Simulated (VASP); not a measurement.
A convergence study with VASP on SrTiO3 (cubic perovskite): a few settings are varied, all else stays as given below, so the limit is that of these other settings.

```
SrTiO3
1.0
    3.90500     0.00000     0.00000
    0.00000     3.90500     0.00000
    0.00000     0.00000     3.90500
Sr Ti O
1 1 3
Direct
  0.00000   0.00000   0.00000
  0.50000   0.50000   0.50000
  0.50000   0.00000   0.50000
  0.00000   0.50000   0.50000
  0.50000   0.50000   0.00000
```

All values below come from PBEsol GGA, VASP's PBE PAW potentials (set 64) (plane waves; VASP 6.6.1). The last row used: 700 eV cut-off, 12×12×12 Γ-centred mesh, second-order Methfessel-Paxton smearing of 0.40 eV, potentials Sr_sv Ti_sv O.

Gaps are read on the run's mesh, which can miss a band edge. In this insulator the small shifts with smearing are artefacts of partial occupations.

| setting | E (eV/atom) | pressure (GPa) | gap on the mesh (eV) | irreducible k-points |
|---|---|---|---|---|
| ISMEAR = -1, SIGMA = 0.01, 3×3×3 mesh | -8.3845 | -1.15 | 2.042 | 4 |
| ISMEAR = -1, SIGMA = 0.1, 3×3×3 mesh | -8.3845 | -1.15 | 2.042 | 4 |
| ISMEAR = 0, SIGMA = 0.01, 3×3×3 mesh | -8.3845 | -1.15 | 2.042 | 4 |
| ISMEAR = 0, SIGMA = 0.2, 3×3×3 mesh | -8.3845 | -1.15 | 2.042 | 4 |
| ISMEAR = 1, SIGMA = 0.05, 3×3×3 mesh | -8.3844 | -1.13 | 2.043 | 4 |
| ISMEAR = 1, SIGMA = 0.2, 3×3×3 mesh | -8.3839 | ___ | 2.043 | 4 |
| ISMEAR = 2, SIGMA = 0.05, 3×3×3 mesh | -8.3845 | -1.15 | 2.042 | 4 |
| ISMEAR = 2, SIGMA = 0.2, 3×3×3 mesh | -8.3839 | -1.14 | 2.043 | 4 |
| ISMEAR = -1, SIGMA = 0.01, 6×6×6 mesh | -8.4058 | -1.48 | 1.802 | 20 |
| ISMEAR = -1, SIGMA = 0.2, 6×6×6 mesh | -8.4053 | -1.46 | 1.806 | 20 |
| ISMEAR = 0, SIGMA = 0.01, 6×6×6 mesh | -8.4058 | -1.48 | 1.802 | 20 |
| ISMEAR = 0, SIGMA = 0.4, 6×6×6 mesh | -8.4058 | -1.48 | 1.802 | 20 |
| ISMEAR = 1, SIGMA = 0.05, 6×6×6 mesh | -8.4058 | -1.48 | 1.802 | 20 |
| ISMEAR = 1, SIGMA = 0.4, 6×6×6 mesh | -8.4056 | -1.51 | 1.804 | 20 |
| ISMEAR = 2, SIGMA = 0.05, 6×6×6 mesh | -8.4058 | -1.48 | 1.802 | 20 |
| ISMEAR = 2, SIGMA = 0.4, 6×6×6 mesh | -8.4059 | -1.51 | 1.803 | 20 |
| ISMEAR = -1, SIGMA = 0.05, 12×12×12 mesh | -8.4059 | -1.48 | 1.803 | 84 |
| ISMEAR = -1, SIGMA = 0.2, 12×12×12 mesh | -8.4055 | -1.46 | 1.807 | 84 |
| ISMEAR = 0, SIGMA = 0.1, 12×12×12 mesh | -8.4059 | -1.48 | 1.803 | 84 |
| ISMEAR = 0, SIGMA = 0.4, 12×12×12 mesh | -8.4059 | -1.48 | 1.803 | 84 |
| ISMEAR = 1, SIGMA = 0.1, 12×12×12 mesh | -8.4059 | -1.48 | 1.803 | 84 |
| ISMEAR = 1, SIGMA = 0.4, 12×12×12 mesh | -8.4055 | -1.51 | ___ | 84 |
| ISMEAR = 2, SIGMA = 0.1, 12×12×12 mesh | -8.4059 | -1.48 | 1.803 | 84 |
| ISMEAR = 2, SIGMA = 0.4, 12×12×12 mesh | -8.4055 | -1.49 | 1.803 | 84 |

Question: Fill in the missing entries.

Answer: 
- ISMEAR = 1, SIGMA = 0.2, 3×3×3 mesh, pressure (GPa): -1.16
- ISMEAR = 1, SIGMA = 0.4, 12×12×12 mesh, gap on the mesh (eV): 1.805

Left out are rungs that failed or repeat a setting and relaxations that didn't move; long series are thinned to 24 rows.

The compound is SrTiO3 in the cubic perovskite structure, which it has at room temperature; on cooling well below that it distorts to a tetragonal form. The cell was not relaxed at this level.
